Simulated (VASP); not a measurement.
# Mg2BeP2 in VASP: further runs, part 2 of 2

VASP 6.6.1. Earlier steps stand in the parts before.

### Step 3. Single point, LDA

Input file INCAR:

```
SYSTEM = Mg2BeP2
ALGO = Normal
EDIFF = 1E-7
ENCUT = 520
ISIF = 2
ISMEAR = 0
LASPH = .True.
LCHARG = .True.
LELF = .True.
LREAL = .False.
LVHAR = .True.
LWAVE = .False.
NBANDS = 16
NELM = 60
PREC = Accurate
SIGMA = 0.01
```

Input file KPOINTS:

```
k-points
0
Gamma
  10 10 6
  0 0 0
```

Input file POSCAR:

```
Mg2BeP2
1.0
    3.9591362236     -1.8837412438     -0.0025871239
    3.9591362236      1.8837412438     -0.0025871239
   -2.3496074049      0.0000000000      6.3270275213
Be Mg P
1 2 2
Direct
    0.1981474312      0.1981474312      0.4531572014
    0.5632221077      0.5632221077      0.8397741347
    0.3575804931      0.3575804931      0.1557312152
    0.6966647590      0.6966647590      0.2856879487
    0.2297740116      0.2297740116      0.7656495000
```

Potentials or basis: VASP PAW LDA potentials, release 64 (Be, Mg, P).

The run is started by

```console
> cat potpaw_LDA.64/Be/POTCAR potpaw_LDA.64/Mg/POTCAR potpaw_LDA.64/P/POTCAR > POTCAR
> mpirun -np 1 vasp_std > vasp.out
```

OUTCAR:

```text
SYSTEM = Mg2BeP2
   EDIFF = 1E-7
   ENCUT = 520
   ISIF = 2
   ISMEAR = 0
   LASPH = .True.
   LREAL = .False.
   NELM = 60
   PREC = Accurate

 ion  position               nearest neighbor table
   1  0.198  0.198  0.453-   5 2.04   4 2.19   4 2.19   3 2.72
   2  0.563  0.563  0.840-   5 2.45   5 2.45   5 2.51   4 2.82   3 3.10   3 3.17   3 3.17
   3  0.358  0.358  0.156-   5 2.47   4 2.52   4 2.59   4 2.59   1 2.72   2 3.10   2 3.17   2 3.17

   4  0.697  0.697  0.286-   1 2.19   1 2.19   3 2.52   3 2.59   3 2.59   2 2.82
   5  0.230  0.230  0.766-   1 2.04   2 2.45   2 2.45   3 2.47   2 2.51

  LATTYP: Found a base centered monoclinic cell.
 ALAT       =     7.9182741378
 B/A-ratio  =     0.4757959149
 C/A-ratio  =     0.8523596226
 COS(beta)  =    -0.3487428670

  Lattice vectors:

 A1 = (   3.9591362236,  -1.8837412438,  -0.0025871239)
 A2 = (   3.9591362236,   1.8837412438,  -0.0025871239)
 A3 = (  -2.3496074049,   0.0000000000,   6.3270275213)

Analysis of symmetry for initial positions (statically):
=====================================================================
 Subroutine PRICEL returns:
 Original cell was already a primitive cell.

 Routine SETGRP: Setting up the symmetry group for a
 base centered monoclinic supercell.

 Subroutine GETGRP returns: Found  2 space group operations
 (whereof  2 operations were pure point group operations)
 out of a pool of  4 trial point group operations.

The static configuration has the point symmetry C_1h.

Analysis of symmetry for dynamics (positions and initial velocities):
=====================================================================
 Subroutine PRICEL returns:
 Original cell was already a primitive cell.

 Routine SETGRP: Setting up the symmetry group for a
 base centered monoclinic supercell.

 Subroutine GETGRP returns: Found  2 space group operations
 (whereof  2 operations were pure point group operations)
 out of a pool of  4 trial point group operations.

The dynamic configuration has the point symmetry C_1h.

[... 129 lines left out ...]
   GGA     = CA    functional components
   LHFCALC =     F    Hartree Fock is set to
   AEXX    =    0.0000 exact exchange contribution
   IVDW    =     0    specifies the selected vdW correction
   LEPSILON=     F    determine dielectric tensor
   LRPA    =     F    only Hartree local field effects (RPA)
 non-spin polarized calculation
 Gauss-broadening in eV      SIGMA  =   0.01
  energy-cutoff  :      520.00
  volume of cell :       94.35
 maximum number of plane-waves:      2558
 NGX is ok and might be reduce to    36
   NGX = 17   NGY = 17   NGZ = 25

 number of electron      16.0000001 magnetization

 Free energy of the ion-electron system (eV)
  ---------------------------------------------------
  ext. energy  EPLUGINS =         0.00000000
  ---------------------------------------------------
  free energy    TOTEN  =       -21.90560652 eV

  energy without entropy =      -21.90558744  energy(sigma->0) =      -21.90559698

 E-fermi :   3.8907     XC(G=0):  -9.1615

 val. band max:        3.8906727371   @ k =   0.1000   0.1000  -0.0000
 cond. band min:       3.9184419167   @ k =   0.0000   0.0000   0.0000
 fundamental gap:      0.0277691796
 Fermi energy:         3.8907028508

 k-point     1 :       0.0000    0.0000    0.0000
  band No.  band energies     occupation
      1      -7.7358      2.00000
      2      -6.1798      2.00000
      3      -1.6412      2.00000
      4       1.5908      2.00000
      5       1.6079      2.00000
      6       2.1321      2.00000
[... 433 lines left out ...]
      3      -1.3922      2.00000
      4      -0.9446      2.00000
      5       0.7704      2.00000
      6       1.0124      2.00000
[... 8 lines left out ...]
     15       9.7188      0.00000
     16      11.1174      0.00000

 [... further k-points ...]

------------------------ aborting loop because EDIFF is reached ----------------------------------------

  FORCE on cell =-STRESS in cart. coord.  units (eV):
  Direction    XX          YY          ZZ          XY          YZ          ZX
  --------------------------------------------------------------------------------------
  -------------------------------------------------------------------------------------
  Total       -0.1467164     -0.1227863     -0.1489406      0.0000000      0.0000000     -0.0144669
  in kB       -2.4913993     -2.0850399     -2.5291683      0.0000000      0.0000000     -0.2456637
  external PRESSURE =      -2.3685358 kB  Pullay stress =       0.0000000 kB

 VOLUME and BASIS-vectors are now :
 -----------------------------------------------------------------------------
  energy-cutoff  :      520.00
  volume of cell :       94.35
      direct lattice vectors                 reciprocal lattice vectors
     3.959136224 -1.883741244 -0.002587124     0.126320827 -0.265429236  0.046910552
     3.959136224  1.883741244 -0.002587124     0.126320827  0.265429236  0.046910552
    -2.349607405  0.000000000  6.327027521     0.000103305  0.000000000  0.158090466

 POSITION                                       TOTAL-FORCE (eV/Angst)
 -----------------------------------------------------------------------------------
      0.50424      0.00000      2.86611         0.003348      0.000000     -0.006649
      2.48661      0.00000      5.31036        -0.009837      0.000000      0.012003
      2.46551      0.00000      0.98347        -0.005072      0.000000     -0.000601
      4.84513      0.00000      1.80395         0.004667      0.000000     -0.015033
      0.02044      0.00000      4.84310         0.006894      0.000000      0.010280
 -----------------------------------------------------------------------------------
    total drift:                               -0.000117     -0.000000     -0.000104

  FREE ENERGIE OF THE ION-ELECTRON SYSTEM (eV)
  ---------------------------------------------------
  free  energy   TOTEN  =       -21.9056065192 eV

  energy  without entropy=      -21.9055874404  energy(sigma->0) =      -21.90559698
```

stdout:

```text
POSCAR found type information on POSCAR BeMgP
 POSCAR found :  3 types and       5 ions
 scaLAPACK will be used
 LDA part: xc-table for (Slater(with rela. corr.)+CA(PZ))
 , standard interpolation
 POSCAR, INCAR and KPOINTS ok, starting setup
 FFT: planning ... GRIDC
 FFT: planning ... GRID_SOFT
 FFT: planning ... GRID
 WAVECAR not read
 entering main loop
```

Wall time 2.5 min (1 thread of Intel Xeon 6975P-C (Granite Rapids), shared host); peak memory 0.38 GiB.

Results:

| Property | Result |
| --- | --- |
| Free energy | -21.9056 eV |
| Pressure | -0.2 GPa |
| Largest force | 0.016 eV/Å |
| Band gap on the k mesh | zero (bands 8 and 9 overlap by 0.08 eV) |

Forces on the atoms (eV/Å):
```
Be   0.003  0.000 -0.007
Mg  -0.010  0.000  0.012
Mg  -0.005  0.000 -0.001
P    0.005  0.000 -0.015
P    0.007  0.000  0.010
```

Levels at points of the mesh, in eV from the Fermi level:
| k point | band 4 | band 5 | band 6 | band 7 | band 8 | band 9 | band 10 | band 11 | band 12 | band 13 |
| --- | --- | --- | --- | --- | --- | --- | --- | --- | --- | --- |
| (0.00, 0.00, 0.00) | -2.30 | -2.28 | -1.76 | -0.95 | 0.03 | 1.05 | 1.59 | 2.57 | 3.83 | 4.06 |
| (0.50, 0.00, 0.00) | -3.95 | -3.54 | -3.20 | -2.62 | -2.05 | 0.54 | 2.00 | 3.53 | 4.72 | 5.07 |
| (0.50, 0.50, 0.00) | -5.25 | -2.69 | -2.64 | -1.48 | -0.20 | 0.51 | 1.72 | 2.95 | 3.98 | 4.56 |
| (0.00, 0.00, 0.50) | -3.31 | -2.49 | -2.26 | -1.48 | -0.17 | 1.46 | 2.29 | 2.56 | 3.70 | 5.02 |
| (0.50, 0.00, 0.50) | -4.58 | -3.10 | -2.86 | -1.60 | -1.47 | -0.05 | 1.41 | 2.33 | 3.11 | 4.78 |
| (0.50, 0.50, 0.50) | -4.41 | -3.77 | -2.95 | -2.57 | -0.60 | 1.58 | 2.74 | 3.61 | 4.62 | 5.57 |

Caveat: semilocal functionals underestimate gaps, and a narrow one can read as zero.

### Step 4. Single point, LDA (atoms displaced along a vibrational mode)

Input file INCAR:

```
SYSTEM = Mg2BeP2
  ALGO = Normal
  EDIFF = 1E-6
  ENCUT = 520
  GGA = CA
  ISIF = 2
  ISMEAR = 0
  LASPH = .TRUE.
  LCHARG = .FALSE.
  LREAL = .FALSE.
  LWAVE = .FALSE.
  NBANDS = 16
  NELM = 100
  PREC = Accurate
  SIGMA = 0.01
```

Input file KPOINTS:

```
k-points
0
G
  9 9 6
  0 0 0
```

Input file POSCAR:

```
Mg2BeP2
1.0
    3.9562588862     -0.0000035147      0.0000000000
   -1.9781263993      3.4262224568      0.0000000000
    0.0000000000      0.0000000000      6.0817899305
Be Mg P
1 2 2
Direct
   -0.0933610882     -0.0489348395      0.5000000000
    0.6705418597      0.3353645002      0.8479899642
    0.3372085263      0.6686978335      0.1520100358
    0.6772080741      0.3388585697      0.2949361451
    0.3438747408      0.6721919030      0.7050638549
```

The run is started by

```console
> cat potpaw_LDA.64/Be/POTCAR potpaw_LDA.64/Mg/POTCAR potpaw_LDA.64/P/POTCAR > POTCAR
> mpirun -np 1 vasp_std > vasp.out
```

Wall time 2.5 min (1 thread of Intel Xeon 6975P-C (Granite Rapids), shared host); peak memory 0.42 GiB.

Results (log left out):

| Quantity | Value |
| --- | --- |
| Free energy | -20.9641 eV |
| Pressure | 0.7 GPa |
| Largest force | 0.322 eV/Å |
| Band gap on the k mesh | 0.19 eV (least direct gap 1.27 eV) |

Forces on the atoms (eV/Å):
```
Be  -0.267 -0.165 -0.072
Mg   0.076  0.044  0.011
Mg   0.033  0.022 -0.036
P    0.167  0.095 -0.093
P   -0.009  0.003  0.191
```

Stress tensor (GPa, compression positive):
```
 1.55  1.01 -0.15
 1.01  0.50 -0.08
-0.15 -0.08  0.12
```

Levels at points of the mesh, in eV from the valence-band top:
```
           k point  band 5  band 6  band 7  band 8  band 9  band 10  band 11  band 12
(0.00, 0.00, 0.00)   -1.86   -0.95   -0.91    0.00    1.27     1.59     2.62     2.74
(0.00, 0.00, 0.50)   -1.76   -1.66   -1.04   -1.02    1.45     2.16     2.20     2.89
```

Caveat: the cell differs from its parent crystal (atoms displaced along a vibrational mode); semilocal functionals underestimate gaps, and a narrow one can read as zero.

### Step 5. Single point, LDA (atoms displaced along a vibrational mode)

Input file INCAR:

```
PREC     = Accurate       # precision mode
ENCUT    = 520            # plane-wave cutoff, eV
EDIFF    = 1E-6           # SCF threshold, eV
ISMEAR   = 0              # smearing method
SIGMA    = 0.01           # smearing width, eV
LREAL    = F              # projectors in reciprocal space
LASPH    = T              # aspherical terms in the spheres
NELM     = 60             # most SCF steps
ALGO     = Normal         # electronic algorithm
ISIF     = 2              # what is computed and relaxed
LWAVE    = F              # write WAVECAR
LCHARG   = F              # write CHGCAR
GGA      = CA             # functional
NBANDS   = 16             # bands
```

Input file KPOINTS:

```
regular mesh
0
Gamma
  9 9 6
```

Input file POSCAR:

```
Mg2BeP2
1.0
    3.9562588862     -0.0000035147      0.0000000000
   -1.9781263993      3.4262224568      0.0000000000
    0.0000000000      0.0000000000      6.0817899305
Be Mg P
1 2 2
Direct
   -0.1312890303     -0.0688146180      0.5000000000
    0.6721161568      0.3361896617      0.8479899642
    0.3387828235      0.6695229951      0.1520100358
    0.6814905209      0.3411031970      0.2949361451
    0.3481571875      0.6744365303      0.7050638549
```

The run is started by

```console
> cat potpaw_LDA.64/Be/POTCAR potpaw_LDA.64/Mg/POTCAR potpaw_LDA.64/P/POTCAR > POTCAR
> mpirun -np 1 vasp_std > vasp.out
```

It took 2.3 min on 1 thread of Intel Xeon 6975P-C (Granite Rapids), shared host; peak memory 0.42 GiB.

It converged, with:

```
Free energy            : -21.0007 eV
Pressure               : 1.8 GPa
Largest force          : 0.497 eV/Å
Band gap on the k mesh : 0.15 eV (least direct gap 1.23 eV)
```

Forces on the atoms (eV/Å):
```
Be  -0.148 -0.095 -0.224
Mg   0.119  0.069  0.007
Mg   0.035  0.026 -0.075
P    0.197  0.105 -0.149
P   -0.203 -0.105  0.441
```

Stress tensor (GPa, compression positive):
```
 3.30  1.97 -0.42
 1.97  1.23 -0.24
-0.42 -0.24  0.75
```

Levels at points of the mesh, in eV from the valence-band top:
```
           k point  band 6  band 7  band 8  band 9  band 10  band 11
(0.00, 0.00, 0.00)   -0.80   -0.76    0.00    1.23     1.64     2.76
(0.00, 0.00, 0.50)   -1.67   -0.92   -0.89    1.37     2.30     2.40
```

Caveat: the cell differs from its parent crystal (atoms displaced along a vibrational mode); semilocal functionals underestimate gaps, and a narrow one can read as zero. A k mesh can miss the band edges.

### Step 6. The runs side by side

| cell | k mesh | gap on the mesh (eV) | pressure (GPa) | largest force (eV/Å) |
| --- | --- | --- | --- | --- |
| a = 4.383, b = 3.770, c = 6.750 Å, angles 90.0, 71.7, 115.5°, 5 atoms, atomic positions A | 9 × 9 × 6 | none | -0.2 | 0.02 |
| a = 4.384, b = 4.384, c = 6.749 Å, angles 108.4, 108.4, 50.9°, 5 atoms, atomic positions B | 10 × 10 × 6 | none | -0.2 | 0.02 |
| a = 3.956, b = 3.956, c = 6.082 Å, angles 90.0, 90.0, 120.0°, 5 atoms, atomic positions C | 9 × 9 × 6 | 0.19 | 0.7 | 0.32 |
| a = 3.956, b = 3.956, c = 6.082 Å, angles 90.0, 90.0, 120.0°, 5 atoms, atomic positions D | 9 × 9 × 6 | 0.15 | 1.8 | 0.50 |

Alike in all rows: task single point; level LDA; potentials or basis VASP PAW LDA potentials, release 64 (Be, Mg, P); no spin polarisation; cutoff (eV) 520; smearing gaussian 0.01 eV.

Caveats: semilocal functionals underestimate gaps, and a narrow one can read as zero.

Absolute energies hang on the potentials; compare differences alone.

The gap in the log of VASP goes by the Fermi energy; the results here count the filled bands.